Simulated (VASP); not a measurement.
Level of theory: PBE GGA, VASP's PBE PAW potentials (set 64) (plane waves; VASP 6.6.1).

Input for VASP

**INCAR**
```
# general
SYSTEM =Ni3Fe(100) slab
PREC   =Normal
ENCUT  =400
LREAL  =.FALSE.
LASPH  =.TRUE.

# electronic loop
EDIFF  =1E-5
NELM   =100
NELMIN =4
ALGO   =Normal
LMAXMIX=4

# smearing
ISMEAR =1
SIGMA  =0.1

# functional
GGA    =PE

# spin
ISPIN  =2
MAGMOM =3.0 3.0 3.0 0.7 0.7 0.7 0.7 0.7 0.7 0.7 0.7 0.7

# ions
IBRION =2
NSW    =120
ISIF   =2
EDIFFG =-0.03

# output
LWAVE  =.TRUE.
LCHARG =.FALSE.
LORBIT =10

# other
LDIPOL =.TRUE.
IDIPOL =3
DIPOL  =0.5 0.5 0.5
```

**KPOINTS**
```
Automatic mesh
0
Gamma
8 8 1
0 0 0
```

POSCAR:
```
Ni3Fe(100) slab
1
    3.5435034014     0.0000000000     0.0000000000
    0.0000000000     3.5435034014     0.0000000000
    0.0000000000     0.0000000000    25.6030597877
Fe Ni
3 9
Direct
  0.0000000000   0.0000000000   0.3263162782
  0.0000000000   0.0000000000   0.4656292956
  0.0000000000   0.0000000000   0.6066035238
  0.5000000000   0.5000000000   0.3293492318
  0.0000000000   0.5000000000   0.3955513816
  0.5000000000   0.0000000000   0.3955513816
  0.5000000000   0.5000000000   0.4654762500
  0.0000000000   0.5000000000   0.5347794196
  0.5000000000   0.0000000000   0.5347794196
  0.5000000000   0.5000000000   0.6041236566
  0.0000000000   0.5000000000   0.6709200808
  0.5000000000   0.0000000000   0.6709200808
```

POTCAR, in this order: Fe Ni (PBE.64 set). Program: vasp_std.

Output

OSZICAR:
```
...
DAV:  33    -0.713850002485E+02   -0.84999E-02   -0.36809E-04  5660   0.233E-01    0.185E-01
DAV:  34    -0.713899210583E+02   -0.49208E-02   -0.25838E-04  4968   0.162E-01    0.125E-01
DAV:  35    -0.713936895202E+02   -0.37685E-02   -0.24533E-04  5660   0.211E-01    0.903E-02
DAV:  36    -0.713968559082E+02   -0.31664E-02   -0.20535E-04  4896   0.135E-01    0.747E-02
DAV:  37    -0.713981571986E+02   -0.13013E-02   -0.13217E-04  4804   0.113E-01    0.406E-02
DAV:  38    -0.713980295899E+02    0.12761E-03   -0.61848E-05  4128   0.607E-02    0.228E-02
DAV:  39    -0.713983635441E+02   -0.33395E-03   -0.24374E-05  3428   0.553E-02    0.284E-02
DAV:  40    -0.713986450838E+02   -0.28154E-03   -0.17303E-05  3088   0.450E-02    0.140E-02
DAV:  41    -0.713990116244E+02   -0.36654E-03   -0.10354E-05  3096   0.179E-02    0.136E-02
DAV:  42    -0.713993155321E+02   -0.30391E-03   -0.31669E-06  2828   0.164E-02    0.104E-02
DAV:  43    -0.713995944656E+02   -0.27893E-03   -0.41487E-06  2832   0.145E-02    0.771E-03
DAV:  44    -0.713999655490E+02   -0.37108E-03   -0.61260E-06  2932   0.197E-02    0.948E-03
DAV:  45    -0.714002851477E+02   -0.31960E-03   -0.54881E-06  2856   0.170E-02    0.766E-03
DAV:  46    -0.714004726018E+02   -0.18745E-03   -0.36328E-06  2888   0.957E-03    0.665E-03
DAV:  47    -0.714005532134E+02   -0.80612E-04   -0.96067E-07  2708   0.702E-03    0.464E-03
DAV:  48    -0.714006307325E+02   -0.77519E-04   -0.10556E-06  2740   0.816E-03    0.284E-03
DAV:  49    -0.714006489316E+02   -0.18199E-04   -0.53552E-07  2736   0.557E-03    0.205E-03
DAV:  50    -0.714006510027E+02   -0.20711E-05   -0.11758E-07  2656   0.255E-03
   1 F= -.71400651E+02 E0= -.71399646E+02  d E =-.714007E+02  mag=    14.4667
       N       E                     dE             d eps       ncg     rms          rms(c)
DAV:   1    -0.714008165445E+02   -0.16761E-03   -0.87326E-02  4608   0.105E+00    0.128E-01
DAV:   2    -0.714017567970E+02   -0.94025E-03   -0.27697E-03  6528   0.892E-01    0.430E-01
DAV:   3    -0.714014595983E+02    0.29720E-03   -0.49727E-03  5440   0.115E+00    0.365E-01
DAV:   4    -0.714027576778E+02   -0.12981E-02   -0.12047E-02  5956   0.138E+00    0.579E-01
DAV:   5    -0.714009737987E+02    0.17839E-02   -0.68342E-03  6008   0.106E+00    0.120E-01
DAV:   6    -0.714010196981E+02   -0.45899E-04   -0.18028E-04  6332   0.203E-01    0.276E-02
DAV:   7    -0.714010265008E+02   -0.68027E-05   -0.35181E-05  4084   0.771E-02
   2 F= -.71401027E+02 E0= -.71400042E+02  d E =-.375498E-03  mag=    14.4661
       N       E                     dE             d eps       ncg     rms          rms(c)
DAV:   1    -0.713995882308E+02    0.14315E-02   -0.78609E-01  4604   0.314E+00    0.383E-01
DAV:   2    -0.714072818299E+02   -0.76936E-02   -0.22864E-02  6652   0.260E+00    0.113E+00
DAV:   3    -0.714030782790E+02    0.42036E-02   -0.30461E-02  5432   0.332E+00    0.689E-01
DAV:   4    -0.714173492861E+02   -0.14271E-01   -0.86519E-02  6188   0.357E+00    0.178E+00
DAV:   5    -0.714010206298E+02    0.16329E-01   -0.68670E-02  6116   0.306E+00    0.368E-01
DAV:   6    -0.714013985532E+02   -0.37792E-03   -0.14777E-03  7108   0.590E-01    0.789E-02
DAV:   7    -0.714014227098E+02   -0.24157E-04   -0.39250E-04  5360   0.231E-01    0.110E-01
DAV:   8    -0.714013652231E+02    0.57487E-04   -0.19584E-04  4920   0.259E-01    0.650E-02
DAV:   9    -0.714013414385E+02    0.23785E-04   -0.60723E-05  4904   0.127E-01    0.582E-02
DAV:  10    -0.714013553104E+02   -0.13872E-04   -0.84191E-05  4280   0.166E-01    0.662E-02
DAV:  11    -0.714013283418E+02    0.26969E-04   -0.11920E-04  3256   0.163E-01    0.269E-02
DAV:  12    -0.714013368539E+02   -0.85121E-05   -0.96624E-06  2876   0.698E-02
   3 F= -.71401337E+02 E0= -.71400380E+02  d E =-.685851E-03  mag=    14.4614
       N       E                     dE             d eps       ncg     rms          rms(c)
DAV:   1    -0.714013880049E+02   -0.59663E-04   -0.14193E-01  4616   0.131E+00    0.161E-01
DAV:   2    -0.714050919400E+02   -0.37039E-02   -0.98139E-03  6076   0.156E+00    0.936E-01
DAV:   3    -0.714038521229E+02    0.12398E-02   -0.26940E-02  5584   0.222E+00    0.665E-01
DAV:   4    -0.714018928213E+02    0.19593E-02   -0.16285E-02  6148   0.164E+00    0.288E-01
DAV:   5    -0.714017363425E+02    0.15648E-03   -0.18591E-03  7184   0.672E-01    0.166E-01
DAV:   6    -0.714016233039E+02    0.11304E-03   -0.31322E-04  5600   0.340E-01    0.345E-02
DAV:   7    -0.714016255892E+02   -0.22853E-05   -0.89237E-05  4824   0.120E-01
   4 F= -.71401626E+02 E0= -.71400702E+02  d E =-.288735E-03  mag=    14.4592
       N       E                     dE             d eps       ncg     rms          rms(c)
DAV:   1    -0.713996584784E+02    0.19648E-02   -0.12792E+00  4564   0.395E+00    0.467E-01
DAV:   2    -0.714180912130E+02   -0.18433E-01   -0.48637E-02  6076   0.384E+00    0.200E+00
DAV:   3    -0.714098178260E+02    0.82734E-02   -0.91284E-02  5472   0.468E+00    0.137E+00
DAV:   4    -0.714147586268E+02   -0.49408E-02   -0.15480E-01  5776   0.466E+00    0.159E+00
DAV:   5    -0.714022172555E+02    0.12541E-01   -0.49538E-02  6920   0.289E+00    0.474E-01
DAV:   6    -0.714018659509E+02    0.35130E-03   -0.23341E-03  7128   0.903E-01    0.128E-01
DAV:   7    -0.714019071643E+02   -0.41213E-04   -0.81978E-04  4916   0.359E-01    0.132E-01
DAV:   8    -0.714018511438E+02    0.56020E-04   -0.36697E-04  4928   0.353E-01    0.122E-01
DAV:   9    -0.714017259329E+02    0.12521E-03   -0.13987E-04  5324   0.233E-01    0.102E-01
DAV:  10    -0.714016374293E+02    0.88504E-04   -0.16647E-04  5100   0.291E-01    0.681E-02
DAV:  11    -0.714015659227E+02    0.71507E-04   -0.11774E-04  4020   0.163E-01    0.621E-02
DAV:  12    -0.714015466414E+02    0.19281E-04   -0.71566E-05  4132   0.138E-01    0.440E-02
DAV:  13    -0.714015605655E+02   -0.13924E-04   -0.16977E-05  2896   0.728E-02    0.121E-02
DAV:  14    -0.714015823464E+02   -0.21781E-04   -0.76623E-06  2640   0.370E-02    0.144E-02
DAV:  15    -0.714016300165E+02   -0.47670E-04   -0.50630E-06  2824   0.272E-02    0.884E-03
DAV:  16    -0.714016981579E+02   -0.68141E-04   -0.35612E-06  2876   0.195E-02    0.892E-03
DAV:  17    -0.714017499203E+02   -0.51762E-04   -0.24371E-06  2784   0.222E-02    0.938E-03
DAV:  18    -0.714018459925E+02   -0.96072E-04   -0.33579E-06  2980   0.172E-02    0.624E-03
DAV:  19    -0.714019336713E+02   -0.87679E-04   -0.29347E-06  2872   0.164E-02    0.808E-03
DAV:  20    -0.714020974619E+02   -0.16379E-03   -0.55979E-06  2996   0.187E-02    0.512E-03
DAV:  21    -0.714021856478E+02   -0.88186E-04   -0.25180E-06  2900   0.758E-03    0.347E-03
DAV:  22    -0.714022713196E+02   -0.85672E-04   -0.20818E-06  2912   0.648E-03    0.251E-03
DAV:  23    -0.714023182019E+02   -0.46882E-04   -0.14001E-06  2820   0.854E-03    0.222E-03
DAV:  24    -0.714023266535E+02   -0.84516E-05   -0.52347E-07  2736   0.594E-03
   5 F= -.71402327E+02 E0= -.71401419E+02  d E =-.989800E-03  mag=    14.4336
       N       E                     dE             d eps       ncg     rms          rms(c)
DAV:   1    -0.714019942134E+02    0.32399E-03   -0.15251E-01  4616   0.133E+00    0.201E-01
DAV:   2    -0.714046624504E+02   -0.26682E-02   -0.71163E-03  6652   0.122E+00    0.763E-01
DAV:   3    -0.714065920065E+02   -0.19296E-02   -0.36740E-02  5532   0.246E+00    0.905E-01
DAV:   4    -0.714038342078E+02    0.27578E-02   -0.34702E-02  5860   0.230E+00    0.526E-01
DAV:   5    -0.714025478267E+02    0.12864E-02   -0.52645E-03  6796   0.109E+00    0.176E-01
DAV:   6    -0.714024931946E+02    0.54632E-04   -0.42439E-04  6448   0.367E-01    0.400E-02
DAV:   7    -0.714024971436E+02   -0.39490E-05   -0.12072E-04  4816   0.139E-01    0.498E-02
DAV:   8    -0.714024812828E+02    0.15861E-04   -0.52376E-05  4300   0.138E-01    0.330E-02
DAV:   9    -0.714024699923E+02    0.11291E-04   -0.15106E-05  2800   0.788E-02    0.365E-02
DAV:  10    -0.714024583437E+02    0.11649E-04   -0.15022E-05  2756   0.832E-02    0.223E-02
DAV:  11    -0.714024527762E+02    0.55675E-05   -0.21675E-05  2824   0.669E-02
   6 F= -.71402453E+02 E0= -.71401473E+02  d E =-.126123E-03  mag=    14.4322
```

File OUTCAR:
```
------------------------ aborting loop because EDIFF is reached ----------------------------------------
  FORCE on cell =-STRESS in cart. coord.  units (eV):
  Direction    XX          YY          ZZ          XY          YZ          ZX
  --------------------------------------------------------------------------------------
  Total       -3.9144651     -3.9144651     -0.6858768      0.0000000      0.0000000      0.0000000
  in kB      -19.5085698    -19.5085698     -3.4182127      0.0000000      0.0000000      0.0000000
  external PRESSURE =     -14.1451174 kB  Pullay stress =       0.0000000 kB
  volume of cell :      321.48
      direct lattice vectors                 reciprocal lattice vectors
     3.543503401  0.000000000  0.000000000     0.282206587  0.000000000  0.000000000
     0.000000000  3.543503401  0.000000000     0.000000000  0.282206587  0.000000000
     0.000000000  0.000000000 25.603059788     0.000000000  0.000000000  0.039057832
 POSITION                                       TOTAL-FORCE (eV/Angst)
 -----------------------------------------------------------------------------------
      0.00000      3.54350      8.36009        -0.000000      0.000000      0.025428
      0.00000      3.54350     11.92663         0.000000      0.000000      0.005194
      0.00000      3.54350     15.51578         0.000000      0.000000      0.003086
      1.77175      1.77175      8.45038         0.000000      0.000000     -0.001159
      0.00000      1.77175     10.14126         0.000000     -0.000000      0.000016
      1.77175      3.54350     10.14126         0.000000     -0.000000      0.000016
      1.77175      1.77175     11.92588         0.000000     -0.000000     -0.001635
      0.00000      1.77175     13.68825         0.000000     -0.000000     -0.007679
      1.77175      0.00000     13.68825         0.000000      0.000000     -0.007679
      1.77175      1.77175     15.45878         0.000000      0.000000     -0.006937
      0.00000      1.77175     17.16089         0.000000      0.000000     -0.004325
      1.77175      3.54350     17.16089         0.000000      0.000000     -0.004325
 -----------------------------------------------------------------------------------
    total drift:                                0.000000      0.000000     -0.014308
  FREE ENERGIE OF THE ION-ELECTRON SYSTEM (eV)
  ---------------------------------------------------
  free  energy   TOTEN  =       -71.4024527762 eV

  energy  without entropy=      -71.3995127552  energy(sigma->0) =      -71.40147277

 total charge

# of ion       s       p       d       tot
------------------------------------------
    1        0.446   0.348   6.084   6.878
    2        0.474   0.502   6.113   7.089
    3        0.478   0.515   6.146   7.138
    4        0.495   0.380   8.339   9.214
    5        0.504   0.512   8.327   9.343
    6        0.504   0.512   8.327   9.343
    7        0.504   0.509   8.320   9.333
    8        0.502   0.507   8.314   9.323
    9        0.502   0.507   8.314   9.323
   10        0.509   0.522   8.325   9.356
   11        0.488   0.360   8.339   9.187
   12        0.488   0.360   8.339   9.187
--------------------------------------------------
tot          5.896   5.532  93.287 104.714

 magnetization (x)

# of ion       s       p       d       tot
------------------------------------------
    1        0.024  -0.002   3.027   3.049
    2        0.012  -0.001   2.883   2.894
    3        0.008  -0.004   2.805   2.809
    4       -0.019  -0.036   0.700   0.645
    5       -0.018  -0.045   0.675   0.613
    6       -0.018  -0.045   0.675   0.613
    7       -0.016  -0.043   0.684   0.624
    8       -0.017  -0.045   0.701   0.640
    9       -0.017  -0.045   0.701   0.640
   10       -0.018  -0.045   0.691   0.628
   11       -0.011  -0.026   0.715   0.678
   12       -0.011  -0.026   0.715   0.678
--------------------------------------------------
tot         -0.100  -0.362  14.973  14.511

 reached required accuracy - stopping structural energy minimisation
```
(Selected blocks of OUTCAR.)

CONTCAR:
```
Ni3Fe(100) slab
   1.00000000000000
     3.5435034014000002    0.0000000000000000    0.0000000000000000
     0.0000000000000000    3.5435034014000002    0.0000000000000000
     0.0000000000000000    0.0000000000000000   25.6030597877000012
  Fe              Ni
     3     9
Direct
     0.0000000000000000    1.0000000000000000    0.3265269717517772
     0.0000000000000000    1.0000000000000000    0.4658281347730158
     0.0000000000000000    1.0000000000000000    0.6060126637653985
     0.5000000000000000    0.5000000000000000    0.3300536747161039
     0.0000000000000000    0.5000000000000000    0.3960957287647380
     0.5000000000000000    1.0000000000000000    0.3960957287647380
     0.5000000000000000    0.5000000000000000    0.4657988566095687
     0.0000000000000000    0.5000000000000000    0.5346335006632746
     0.5000000000000000    0.0000000000000000    0.5346335006632746
     0.5000000000000000    0.5000000000000000    0.6037865569161874
     0.0000000000000000    0.5000000000000000    0.6702673413059650
     0.5000000000000000    1.0000000000000000    0.6702673413059650
```

The cell is a thin slab with vacuum, built from Ni3Fe (L1_2): (100) face.
